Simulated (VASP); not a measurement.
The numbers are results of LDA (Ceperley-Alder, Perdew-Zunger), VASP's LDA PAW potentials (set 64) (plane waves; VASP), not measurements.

A VASP calculation is set up with these files.

### POSCAR
```
CaCl2
1
    6.4385470000     0.0000000000     0.0000000000
    0.0000000000     6.4385470000     0.0000000000
    0.0000000000     0.0000000000     4.2060890000
Ca Cl
2 4
Direct
  0.5000000000   0.5000000000   0.5000000000
  0.0000000000   0.0000000000   0.0000000000
  0.6968000000   0.6968000000   0.0000000000
  0.3032000000   0.3032000000   0.0000000000
  0.8032000000   0.1968000000   0.5000000000
  0.1968000000   0.8032000000   0.5000000000
```

INCAR:
```
SYSTEM=CaCl2
LWAVE=.FALSE.
LASPH=.TRUE.   ! aspherical one-centre terms
ENCUT=300   ! plane-wave cut-off (eV)
NELM=100
ISMEAR=-1   ! Fermi-Dirac
PREC=Accurate
ALGO=Normal   ! blocked Davidson
SIGMA=0.05   ! width (eV)
EDIFF=1E-6   ! SCF stop (eV)
ISIF=2
LREAL=.FALSE.   ! projection in real space or not
LCHARG=.FALSE.
```

### KPOINTS
```
kpoints
0
gamma
 5 5 8
```

POTCAR, in this order: Ca_sv Cl (LDA.64 set). Program: vasp_std.

Output of the run:

OSZICAR:
```
       N       E                     dE             d eps       ncg     rms          rms(c)
DAV:   1     0.329083346413E+03    0.32908E+03   -0.17158E+04  1808   0.103E+03
DAV:   2    -0.243698936561E+01   -0.33152E+03   -0.32478E+03  2288   0.295E+02
DAV:   3    -0.273113558344E+02   -0.24874E+02   -0.24810E+02  2416   0.790E+01
DAV:   4    -0.283549899214E+02   -0.10436E+01   -0.10428E+01  2624   0.154E+01
DAV:   5    -0.283945664887E+02   -0.39577E-01   -0.39571E-01  2424   0.207E+00    0.675E+00
DAV:   6    -0.279222346697E+02    0.47233E+00   -0.12909E+00  1920   0.435E+00    0.456E+00
DAV:   7    -0.278768141962E+02    0.45420E-01   -0.34675E-01  2344   0.246E+00    0.175E+00
DAV:   8    -0.278758283954E+02    0.98580E-03   -0.40793E-02  2176   0.116E+00    0.199E-01
DAV:   9    -0.278761050715E+02   -0.27668E-03   -0.37081E-03  2888   0.301E-01    0.930E-02
DAV:  10    -0.278763577784E+02   -0.25271E-03   -0.36927E-04  2712   0.922E-02    0.243E-02
DAV:  11    -0.278763850248E+02   -0.27246E-04   -0.33209E-05  2048   0.348E-02    0.985E-03
DAV:  12    -0.278763851951E+02   -0.17027E-06   -0.42301E-06  1864   0.135E-02
   1 F= -.27876385E+02 E0= -.27876385E+02  d E =-.330364E-10
```

OUTCAR:
```
------------------------ aborting loop because EDIFF is reached ----------------------------------------
  FORCE on cell =-STRESS in cart. coord.  units (eV):
  Direction    XX          YY          ZZ          XY          YZ          ZX
  --------------------------------------------------------------------------------------
  Total       -3.5629251     -3.5629251     -4.1550694     -0.0000000      0.0000000      0.0000000
  in kB      -32.7388241    -32.7388241    -38.1798889     -0.0000000      0.0000000      0.0000000
  external PRESSURE =     -34.5525124 kB  Pullay stress =       0.0000000 kB
  volume of cell :      174.36
      direct lattice vectors                 reciprocal lattice vectors
     6.438547000  0.000000000  0.000000000     0.155314545  0.000000000  0.000000000
     0.000000000  6.438547000  0.000000000     0.000000000  0.155314545  0.000000000
     0.000000000  0.000000000  4.206089000     0.000000000  0.000000000  0.237750556
 POSITION                                       TOTAL-FORCE (eV/Angst)
 -----------------------------------------------------------------------------------
      3.21927      3.21927      2.10304        -0.000000     -0.000000     -0.000000
      0.00000      0.00000      0.00000        -0.000000     -0.000000     -0.000000
      4.48638      4.48638      0.00000        -0.065160     -0.065160     -0.000000
      1.95217      1.95217      0.00000         0.065160      0.065160      0.000000
      5.17144      1.26711      2.10304         0.065160     -0.065160     -0.000000
      1.26711      5.17144      2.10304        -0.065160      0.065160     -0.000000
 -----------------------------------------------------------------------------------
    total drift:                                0.000000      0.000000      0.000000
  FREE ENERGIE OF THE ION-ELECTRON SYSTEM (eV)
  ---------------------------------------------------
  free  energy   TOTEN  =       -27.8763851951 eV

  energy  without entropy=      -27.8763851950  energy(sigma->0) =      -27.87638520
```
(Selected blocks of OUTCAR.)

File OUTCAR:
```
 val. band max:       -0.8267687025   @ k =   0.0000   0.0000   0.0000

 cond. band min:       4.2243890196   @ k =   0.0000   0.0000   0.0000


 Fermi energy:         0.2321774105

 k-point     1 :       0.0000    0.0000    0.0000
  band No.  band energies     occupation
      1     -38.8955      2.00000
      2     -38.8944      2.00000
      3     -20.2590      2.00000
      4     -20.2590      2.00000
      5     -20.2130      2.00000
      6     -20.2130      2.00000
      7     -20.1976      2.00000
      8     -20.1918      2.00000
      9     -13.8434      2.00000
     10     -13.4617      2.00000
     11     -13.3474      2.00000
     12     -13.3474      2.00000
     13      -3.6504      2.00000
     14      -2.6925      2.00000
     15      -2.5855      2.00000
     16      -2.1731      2.00000
     17      -2.1731      2.00000
     18      -2.0818      2.00000
     19      -2.0818      2.00000
     20      -2.0441      2.00000
     21      -1.3258      2.00000
     22      -1.0812      2.00000
     23      -1.0812      2.00000
     24      -0.8268      2.00000
     25       4.2244      0.00000
     26       4.2310      0.00000
     27       4.7752      0.00000
     28       5.2043      0.00000

 k-point     2 :       0.2000    0.0000    0.0000
  band No.  band energies     occupation
      1     -38.8954      2.00000
      2     -38.8945      2.00000
      3     -20.2551      2.00000
      4     -20.2548      2.00000
      5     -20.2172      2.00000
      6     -20.2171      2.00000
      7     -20.1970      2.00000
      8     -20.1924      2.00000
      9     -13.8037      2.00000
     10     -13.4809      2.00000
     11     -13.3671      2.00000
     12     -13.3530      2.00000
     13      -3.5345      2.00000
     14      -2.7558      2.00000
     15      -2.5183      2.00000
     16      -2.1478      2.00000
     17      -2.1296      2.00000
     18      -2.1132      2.00000
     19      -2.0941      2.00000
     20      -1.9348      2.00000
...
```

At this cut-off the stress carries a Pulay error, which pulls relaxed volumes low.

The structure comes from a computed database's CaCl2 entry; how it stands against other phases isn't given here. The cell was not relaxed at this level.
